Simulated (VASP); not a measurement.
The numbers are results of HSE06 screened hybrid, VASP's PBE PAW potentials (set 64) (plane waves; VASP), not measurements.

VASP ran on this input.

POSCAR:
```
Ga31MgAs32
1.0
 11.5222104216   0.0000000000   0.0000000000
  0.0000000000  11.5222104216   0.0000000000
  0.0000000000   0.0000000000  11.5222104216
Ga As Mg
31 32 1
Direct
  0.5000026186   0.0001996467   0.0003161610
  0.7494838211   0.2503527904   0.9995525173
  0.7494714390   0.9992053269   0.2507582899
  0.0000055416   0.0000065106   0.9999942558
  0.2507382514   0.2506056248   0.0010322926
  0.4999844921   0.4999610365   0.0002245153
  0.7494013453   0.7494703514   0.0007642660
  0.2506821467   0.0010671741   0.2507273118
  0.5029927937   0.2497865328   0.2498117464
  0.7505638099   0.4973099238   0.2496781576
  0.5000007416   0.0000938246   0.5000000012
  0.7505486701   0.2496076335   0.4971997171
  0.7493718060   0.0008438147   0.7493930302
  0.9998893012   0.5000040635   0.0004615869
  0.2504585441   0.7496362689   0.9995606773
  0.0009089586   0.2506619378   0.2506953914
  0.2496191227   0.5029676214   0.2496117865
  0.4972598563   0.7506022298   0.2495351629
  0.9998105346   0.9999645732   0.5000601672
  0.2494912397   0.2495718992   0.5029346965
  0.7503639273   0.7503694222   0.5029827423
  0.2506112612   0.9992454964   0.7494626617
  0.4971300396   0.2495151694   0.7506236036
  0.7507293572   0.5025926226   0.7509401459
  0.9992924318   0.7496024055   0.2507263616
  0.0000819672   0.4999870381   0.4999924945
  0.2495156471   0.7506400460   0.4971811483
  0.9993583086   0.2504496094   0.7494938122
  0.2489868912   0.4974929912   0.7510951065
  0.5028029723   0.7506575977   0.7507928674
  0.0006459266   0.7496007805   0.7493440526
  0.6252254931   0.1240810278   0.1243269873
  0.8758948090   0.3747457923   0.1242600905
  0.8760239086   0.1240973584   0.3747979300
  0.1251946288   0.1251961577   0.1252169540
  0.3753438504   0.3753130128   0.1259796623
  0.6247774016   0.6247561277   0.1258239417
  0.8748428987   0.8748616071   0.1252150559
  0.3753728296   0.1260126446   0.3754242259
  0.6287600939   0.3716038637   0.3715829737
  0.8742904959   0.6247998217   0.3753603847
  0.6246997005   0.1258610671   0.6247134592
  0.8743432036   0.3752587927   0.6248076175
  0.8748186483   0.1251617538   0.8748651214
  0.1240317743   0.6253065284   0.1242349945
  0.3747504706   0.8761205127   0.1242172940
  0.1258956793   0.3753363779   0.3753161180
  0.3713668729   0.6287963992   0.3713307728
  0.6247336748   0.8742422853   0.3753750800
  0.1239814263   0.1239097152   0.6252277236
  0.3707735302   0.3712624549   0.6293281461
  0.6288497420   0.6286718128   0.6291499309
  0.8758157328   0.8760002719   0.6252450837
  0.3747638501   0.1239934742   0.8761494735
  0.6247470336   0.3751516311   0.8744647319
  0.8761323338   0.6253082382   0.8761426760
  0.1240458419   0.8761685712   0.3747965173
  0.1256900783   0.6248536996   0.6247460347
  0.3753364134   0.8742818169   0.6247653120
  0.1238197366   0.3746938560   0.8764407727
  0.3752162282   0.6248441389   0.8745012037
  0.6252465613   0.8762116202   0.8761530252
  0.1251618379   0.8748541345   0.8748508439
  0.4996964553   0.5000784698   0.5005331340
```

**INCAR**
```
LASPH = .TRUE.   # aspherical one-centre terms
LCHARG = .FALSE.
PREC = Normal
LMAXMIX = 4   # l cut-off of mixed one-centre charges
ISIF = 0
GGA = PE   # PBE
ISYM = 0
LORBIT = 10
ENCUT = 400
SYSTEM = Ga31MgAs32
SIGMA = 0.05
PRECFOCK = Fast
NUPDOWN = 1
NELMIN = 4
NELM = 50   # most electronic steps
LHFCALC = .TRUE.
HFSCREEN = 0.2
LWAVE = .FALSE.
NELECT = 257.0
ISMEAR = 0   # Gaussian
LREAL = Auto
ISPIN = 2   # spin-polarised
AEXX = 0.25
ALGO = Normal
MAGMOM = 64*0.0156
EDIFF = 1E-5   # SCF stop (eV)
```

KPOINTS:
```
Regular mesh
0
G
 1 1 1
```

POTCAR, in this order: Ga As Mg (PBE.64 set). Program: vasp_gam. Read from the step before: WAVECAR.

The resulting files:

### OSZICAR
```
       N       E                     dE             d eps       ncg     rms          rms(c)
DAV:   1    -0.305113039667E+03   -0.30511E+03   -0.21863E+01   648   0.125E+01    0.138E+01
DAV:   2    -0.305237907475E+03   -0.12487E+00   -0.54534E-01   702   0.113E+00    0.916E+00
DAV:   3    -0.305186468919E+03    0.51439E-01   -0.31391E-02   729   0.312E-01    0.537E+00
DAV:   4    -0.305167439985E+03    0.19029E-01   -0.14313E-02   711   0.197E-01    0.305E+00
DAV:   5    -0.305161500945E+03    0.59390E-02   -0.41596E-03   738   0.103E-01    0.171E+00
DAV:   6    -0.305159441049E+03    0.20599E-02   -0.87766E-04   720   0.536E-02    0.960E-01
DAV:   7    -0.305158724103E+03    0.71695E-03   -0.27197E-04   693   0.325E-02    0.530E-01
DAV:   8    -0.305158496043E+03    0.22806E-03   -0.10242E-04   693   0.203E-02    0.289E-01
DAV:   9    -0.305158431636E+03    0.64407E-04   -0.32905E-05   567   0.119E-02    0.156E-01
DAV:  10    -0.305158417499E+03    0.14137E-04   -0.11706E-05   369   0.752E-03    0.854E-02
DAV:  11    -0.305158417358E+03    0.14090E-06   -0.47156E-06   360   0.463E-03
   1 F= -.30515842E+03 E0= -.30515842E+03  d E =-.494810E-14  mag=     1.0000
```

**OUTCAR**
```
------------------------ aborting loop because EDIFF is reached ----------------------------------------
  volume of cell :     1529.70
      direct lattice vectors                 reciprocal lattice vectors
    11.522210422  0.000000000  0.000000000     0.086788903  0.000000000  0.000000000
     0.000000000 11.522210422  0.000000000     0.000000000  0.086788903  0.000000000
     0.000000000  0.000000000 11.522210422     0.000000000  0.000000000  0.086788903
  FREE ENERGIE OF THE ION-ELECTRON SYSTEM (eV)
  ---------------------------------------------------
  free  energy   TOTEN  =      -305.1584173581 eV

  energy  without entropy=     -305.1584173581  energy(sigma->0) =     -305.15841736

  exchange ACFDT corr.  =         0.00000000  see jH, gK, PRB 81, 115126

 total charge

# of ion       s       p       d       tot
------------------------------------------
    1        1.097   1.214   0.141   2.452
    2        1.099   1.186   0.137   2.422
    3        1.099   1.187   0.137   2.422
    4        1.105   1.179   0.135   2.420
    5        1.099   1.187   0.137   2.422
    6        1.105   1.185   0.136   2.427
    7        1.099   1.186   0.137   2.421
    8        1.099   1.187   0.137   2.422
    9        1.098   1.195   0.140   2.433
   10        1.098   1.195   0.140   2.433
   11        1.105   1.186   0.136   2.427
   12        1.098   1.195   0.140   2.433
   13        1.099   1.187   0.137   2.422
   14        1.097   1.214   0.141   2.452
   15        1.099   1.186   0.137   2.421
   16        1.099   1.187   0.137   2.422
   17        1.098   1.195   0.140   2.433
   18        1.098   1.195   0.140   2.433
   19        1.097   1.214   0.141   2.452
   20        1.098   1.195   0.140   2.433
   21        1.098   1.194   0.140   2.432
   22        1.099   1.186   0.136   2.421
   23        1.098   1.194   0.140   2.432
   24        1.098   1.194   0.140   2.432
   25        1.099   1.187   0.137   2.422
   26        1.105   1.185   0.136   2.427
   27        1.098   1.194   0.140   2.432
   28        1.099   1.186   0.136   2.421
   29        1.098   1.194   0.140   2.432
   30        1.098   1.194   0.140   2.431
   31        1.099   1.187   0.137   2.422
   32        1.219   1.632   0.026   2.878
   33        1.219   1.632   0.026   2.878
   34        1.219   1.632   0.026   2.877
   35        1.223   1.626   0.025   2.874
   36        1.223   1.623   0.025   2.871
   37        1.223   1.622   0.025   2.871
   38        1.223   1.626   0.025   2.874
   39        1.223   1.623   0.025   2.871
   40        1.216   1.673   0.022   2.911
   41        1.223   1.622   0.025   2.871
   42        1.223   1.622   0.025   2.871
   43        1.223   1.622   0.025   2.871
   44        1.223   1.626   0.025   2.874
   45        1.219   1.632   0.026   2.877
   46        1.219   1.632   0.026   2.877
   47        1.223   1.623   0.025   2.871
   48        1.216   1.673   0.022   2.911
   49        1.223   1.622   0.025   2.871
   50        1.219   1.632   0.026   2.877
   51        1.216   1.673   0.022   2.911
   52        1.216   1.672   0.022   2.911
   53        1.219   1.633   0.026   2.878
   54        1.219   1.632   0.026   2.877
   55        1.223   1.622   0.025   2.870
   56        1.219   1.632   0.026   2.877
   57        1.219   1.632   0.026   2.877
   58        1.223   1.622   0.025   2.871
   59        1.223   1.622   0.025   2.871
   60        1.219   1.632   0.026   2.877
   61        1.223   1.622   0.025   2.870
   62        1.219   1.632   0.026   2.877
   63        1.223   1.626   0.025   2.874
   64        0.185   0.167   0.032   0.384
--------------------------------------------------
tot         73.322  89.364   5.122 167.808

 magnetization (x)

# of ion       s       p       d       tot
------------------------------------------
    1        0.007  -0.000  -0.000   0.006
    2        0.017   0.001  -0.000   0.017
    3        0.017   0.001  -0.000   0.017
    4        0.026   0.001  -0.000   0.027
    5        0.017   0.001  -0.000   0.017
    6        0.025   0.001  -0.000   0.026
    7        0.017   0.001  -0.000   0.017
    8        0.017   0.001  -0.000   0.017
    9        0.015   0.001  -0.000   0.016
   10        0.015   0.001  -0.000   0.016
   11        0.025   0.001  -0.000   0.026
   12        0.015   0.001  -0.000   0.016
   13        0.017   0.001  -0.000   0.017
   14        0.007  -0.000  -0.000   0.006
   15        0.017   0.001  -0.000   0.017
   16        0.017   0.001  -0.000   0.017
   17        0.015   0.001  -0.000   0.016
   18        0.015   0.001  -0.000   0.016
   19        0.007  -0.000  -0.000   0.006
   20        0.015   0.001  -0.000   0.016
   21        0.015   0.001  -0.000   0.016
...
```
(Selected blocks of OUTCAR.)

The cell is charged, with a uniform compensating background. The supercell is sampled at Γ alone, which is coarse: total energies, pressure and levels can be off, energies of defects by several tenths of an eV.

The cell is a supercell with a defect, built from GaAs (zinc blende): Mg_Ga, charge -2. Mg on a Ga site is a single acceptor, filled at charge -1. The further electron sits in a conduction-band-like state spread over the whole cell, as the small moments on all the Ga atoms show, so this isn't a localised charge state of the defect. The cell's shape comes from a PBE relaxation.
